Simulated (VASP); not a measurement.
A run of VASP 6.6.1:

File INCAR:

```
SYSTEM = Al32WO48F6
PREC = Accurate ; ENCUT = 400
EDIFF = 1E-7 ; ISMEAR = 0
SIGMA = 0.05 ; LREAL = Auto
LASPH = .TRUE. ; NELM = 60
ALGO = Fast ; ISIF = 2
LWAVE = .FALSE. ; LCHARG = .FALSE.
GGA = PE ; IVDW = 12
NBANDS = 269 ; ISYM = 0
LUSENCCL = .FALSE.
```

File KPOINTS:

```
Automatic mesh
0
G
  1 1 1
  0 0 0
```

File POSCAR:

```
Al32WO48F6
1.0
    9.5180000000      0.0000000000      0.0000000000
   -4.7590000000      8.2428297932      0.0000000000
    0.0000000000      0.0000000000     23.6715122133
Al O F W
32 48 6 1
Direct
    0.0000000000      0.0000000000      0.1970793680
    0.3333333333      0.1666666667      0.3800137447
    0.3333333333      0.1666666667      0.2678822892
    0.1666666667      0.3333333333      0.4508166659
    0.0000000000      0.0000000000      0.3593494775
    0.3333333333      0.1666666667      0.1056121796
    0.1666666667      0.3333333333      0.1764151008
    0.1666666667      0.3333333333      0.2885465564
    0.0000000000      0.5000000000      0.1970793680
    0.3333333333      0.6666666667      0.3800137447
    0.3333333333      0.6666666667      0.2678822892
    0.1666666667      0.8333333333      0.4508166659
    0.0000000000      0.5000000000      0.3593494775
    0.3333333333      0.6666666667      0.1056121796
    0.1666666667      0.8333333333      0.1764151008
    0.1666666667      0.8333333333      0.2885465564
    0.5000000000      0.0000000000      0.1970793680
    0.8333333333      0.1666666667      0.3800137447
    0.8333333333      0.1666666667      0.2678822892
    0.6666666667      0.3333333333      0.4508166659
    0.5000000000      0.0000000000      0.3593494775
    0.8333333333      0.1666666667      0.1056121796
    0.6666666667      0.3333333333      0.1764151008
    0.6666666667      0.3333333333      0.2885465564
    0.5000000000      0.5000000000      0.1970793680
    0.8333333333      0.6666666667      0.3800137447
    0.8333333333      0.6666666667      0.2678822892
    0.6666666667      0.8333333333      0.4508166659
    0.5000000000      0.5000000000      0.3593494775
    0.8333333333      0.6666666667      0.1056121796
    0.6666666667      0.8333333333      0.1764151008
    0.6666666667      0.8333333333      0.2885465564
    0.1531200000      0.0000000000      0.1410136402
    0.0000000000      0.1531200000      0.1410136402
    0.3468800000      0.3468800000      0.1410136402
    0.4864533333      0.1666666667      0.3239480170
    0.3333333333      0.3197866667      0.3239480170
    0.1802133333      0.0135466667      0.3239480170
    0.3468800000      0.0000000000      0.4154152053
    0.0000000000      0.3468800000      0.4154152053
    0.1531200000      0.1531200000      0.4154152053
    0.0135466667      0.3333333333      0.2324808286
    0.1666666667      0.1802133333      0.2324808286
    0.3197866667      0.4864533333      0.2324808286
    0.1531200000      0.5000000000      0.1410136402
    0.0000000000      0.6531200000      0.1410136402
    0.3468800000      0.8468800000      0.1410136402
    0.4864533333      0.6666666667      0.3239480170
    0.3333333333      0.8197866667      0.3239480170
    0.1802133333      0.5135466667      0.3239480170
    0.3468800000      0.5000000000      0.4154152053
    0.0000000000      0.8468800000      0.4154152053
    0.1531200000      0.6531200000      0.4154152053
    0.0135466667      0.8333333333      0.2324808286
    0.1666666667      0.6802133333      0.2324808286
    0.3197866667      0.9864533333      0.2324808286
    0.6531200000      0.0000000000      0.1410136402
    0.5000000000      0.1531200000      0.1410136402
    0.8468800000      0.3468800000      0.1410136402
    0.9864533333      0.1666666667      0.3239480170
    0.8333333333      0.3197866667      0.3239480170
    0.6802133333      0.0135466667      0.3239480170
    0.8468800000      0.0000000000      0.4154152053
    0.5000000000      0.3468800000      0.4154152053
    0.6531200000      0.1531200000      0.4154152053
    0.5135466667      0.3333333333      0.2324808286
    0.6666666667      0.1802133333      0.2324808286
    0.8197866667      0.4864533333      0.2324808286
    0.6531200000      0.5000000000      0.1410136402
    0.5000000000      0.6531200000      0.1410136402
    0.8468800000      0.8468800000      0.1410136402
    0.9864533333      0.6666666667      0.3239480170
    0.8333333333      0.8197866667      0.3239480170
    0.6802133333      0.5135466667      0.3239480170
    0.8468800000      0.5000000000      0.4154152053
    0.5000000000      0.8468800000      0.4154152053
    0.6531200000      0.6531200000      0.4154152053
    0.5135466667      0.8333333333      0.2324808286
    0.6666666667      0.6802133333      0.2324808286
    0.8197866667      0.9864533333      0.2324808286
    0.6666666667      0.8333333333      0.5207488268
    0.8209825439      0.6031370821      0.5545489436
    0.6531249752      0.6531208848      0.6254782460
    0.4852584688      0.7031020547      0.5545523485
    0.8077529422      0.8758083808      0.5545549718
    0.4984926164      0.4304305718      0.5545560315
    0.6531200000      0.6531200000      0.5493483471
```

Potentials or basis: VASP PAW PBE potentials, release 64 (Al, O, F, W_sv).

Launch:

```bash
$ cat potpaw_PBE.64/Al/POTCAR potpaw_PBE.64/O/POTCAR potpaw_PBE.64/F/POTCAR potpaw_PBE.64/W_sv/POTCAR > POTCAR
$ mpirun -np 1 vasp_gam > vasp.out
```

Hardware: 1 × NVIDIA H100 80GB with 1 thread of AMD EPYC 7R13 Processor (Zen 3) (shared host).

How long does it take, and how much memory?

Wall time 3 min on 1 × NVIDIA H100 80GB with 1 thread of AMD EPYC 7R13 Processor (Zen 3), on a shared host, peak memory 1.9 GiB. Counts: scf iterations 53, k points 1.
